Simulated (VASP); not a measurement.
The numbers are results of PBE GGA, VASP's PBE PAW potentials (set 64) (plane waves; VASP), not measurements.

VASP ran on this input.

KPOINTS:
```
Automatic mesh
0
Gamma
7 7 7
0 0 0
```

POSCAR:
```
TiPt3
1
    3.9245300000     0.0000000000     0.0000000000
    0.0000000000     3.9245300000     0.0000000000
    0.0000000000     0.0000000000     3.9245300000
Ti Pt
1 3
Direct
  0.0013780000   0.0082000000   0.0086580000
  0.4995860000   0.4878930000  -0.0115510000
 -0.0129860000   0.5002690000   0.5144710000
  0.5120220000   0.0036380000   0.4884210000
```

INCAR:
```
SYSTEM = TiPt3
PREC = Accurate; ENCUT = 300; LREAL = .False.
LASPH = .True.
EDIFF = 1E-6; NELM = 100; ALGO = Normal
LMAXMIX = 6
ISMEAR = 1; SIGMA = 0.136
GGA = PE
ISIF = 2
LWAVE = .False.; LCHARG = .False.
```

POTCAR, in this order: Ti_sv Pt (PBE.64 set). Program: vasp_std.

What VASP printed:

**OUTCAR**
```
 ion  position               nearest neighbor table
   1  0.001  0.008  0.009-   4 2.69   2 2.72   2 2.73   3 2.74   4 2.75   3 2.77   3 2.78   4 2.80
                             3 2.81   2 2.83   2 2.84   4 2.86
   2  0.500  0.488  0.988-   3 2.67   1 2.72   1 2.73   4 2.73   4 2.73   3 2.74   3 2.81   4 2.82
                             4 2.82   1 2.83   1 2.84   3 2.88
   3  0.987  0.500  0.514-   2 2.67   4 2.70   4 2.72   1 2.74   2 2.74   1 2.77   1 2.78   1 2.81
                             2 2.81   4 2.84   4 2.86   2 2.88
   4  0.512  0.004  0.488-   1 2.69   3 2.70   3 2.72   2 2.73   2 2.73   1 2.75   1 2.80   2 2.82
                             2 2.82   3 2.84   3 2.86   1 2.86
  LATTYP: Found a simple cubic cell.
 ALAT       =     3.9245300000
 Subroutine PRICEL returns:
 Original cell was already a primitive cell.
 Subroutine GETGRP returns: Found  1 space group operations
The static configuration has the point symmetry C_1 .
The dynamic configuration has the point symmetry C_1 .
 Subroutine INISYM returns: Found  1 space group operations
 Subroutine IBZKPT returns following result:
 Found    172 irreducible k-points:

 Following reciprocal coordinates:
            Coordinates               Weight
  0.000000  0.000000  0.000000      1.000000
  0.142857  0.000000  0.000000      2.000000
  0.000000  0.142857  0.000000      2.000000
...
```

File OSZICAR:
```
       N       E                     dE             d eps       ncg     rms          rms(c)
DAV:   1     0.284756961329E+03    0.28476E+03   -0.15140E+04  8601   0.124E+03
DAV:   2    -0.826409851829E+01   -0.29302E+03   -0.28673E+03  9373   0.357E+02
DAV:   3    -0.318279841155E+02   -0.23564E+02   -0.22814E+02 11997   0.915E+01
DAV:   4    -0.325160369511E+02   -0.68805E+00   -0.68564E+00 10502   0.165E+01
DAV:   5    -0.325363426767E+02   -0.20306E-01   -0.20291E-01 12350   0.276E+00    0.216E+01
DAV:   6    -0.307984142679E+02    0.17379E+01   -0.22295E+01 12327   0.329E+01    0.140E+01
DAV:   7    -0.303176862198E+02    0.48073E+00   -0.30408E+01 12930   0.329E+01    0.103E+01
DAV:   8    -0.295738712549E+02    0.74381E+00   -0.16584E+00 12163   0.980E+00    0.452E+00
DAV:   9    -0.294811154072E+02    0.92756E-01   -0.19737E+00 12992   0.766E+00    0.226E+00
DAV:  10    -0.294301253152E+02    0.50990E-01   -0.31953E-01 12365   0.383E+00    0.340E-01
DAV:  11    -0.294317719481E+02   -0.16466E-02   -0.41817E-03 10801   0.470E-01    0.422E-01
DAV:  12    -0.294300851922E+02    0.16868E-02   -0.12615E-02 13407   0.656E-01    0.735E-02
DAV:  13    -0.294300651454E+02    0.20047E-04   -0.17570E-04  9293   0.972E-02    0.419E-02
DAV:  14    -0.294300569254E+02    0.82200E-05   -0.24679E-05 12895   0.263E-02    0.238E-02
DAV:  15    -0.294300533810E+02    0.35445E-05   -0.10640E-05 11491   0.207E-02    0.772E-03
DAV:  16    -0.294300530741E+02    0.30688E-06   -0.11682E-06  5179   0.793E-03
   1 F= -.29430053E+02 E0= -.29430885E+02  d E =0.249558E-02
```

### OUTCAR
```
------------------------ aborting loop because EDIFF is reached ----------------------------------------
  FORCE on cell =-STRESS in cart. coord.  units (eV):
  Direction    XX          YY          ZZ          XY          YZ          ZX
  --------------------------------------------------------------------------------------
  Total        1.9895565      1.6500526      1.8447098      0.0595800     -0.0347835     -0.2484382
  in kB       52.7356002     43.7366395     48.8962637      1.5792397     -0.9219796     -6.5851554
  external PRESSURE =      48.4561678 kB  Pullay stress =       0.0000000 kB
  volume of cell :       60.45
      direct lattice vectors                 reciprocal lattice vectors
     3.924530000  0.000000000  0.000000000     0.254807582  0.000000000  0.000000000
     0.000000000  3.924530000  0.000000000     0.000000000  0.254807582  0.000000000
     0.000000000  0.000000000  3.924530000     0.000000000  0.000000000  0.254807582
 POSITION                                       TOTAL-FORCE (eV/Angst)
 -----------------------------------------------------------------------------------
      0.00541      0.03218      0.03398         0.020474     -0.214487     -0.171386
      1.96064      1.91475      3.87920        -0.361423      0.534696      0.769894
      3.87357      1.96332      2.01906         1.054761      0.169974     -0.709367
      2.00945      0.01428      1.91682        -0.713812     -0.490183      0.110859
 -----------------------------------------------------------------------------------
    total drift:                                0.000002      0.000225      0.000123
  FREE ENERGIE OF THE ION-ELECTRON SYSTEM (eV)
  ---------------------------------------------------
  free  energy   TOTEN  =       -29.4300530741 eV

  energy  without entropy=      -29.4325486517  energy(sigma->0) =      -29.43088493
```
(Selected blocks of OUTCAR.)

At this cut-off the stress carries a Pulay error, which pulls relaxed volumes low.

The structure comes from a computed database's TiPt3 entry; how it stands against other phases isn't given here. The cell was not relaxed at this level, atoms are displaced from their ideal sites.
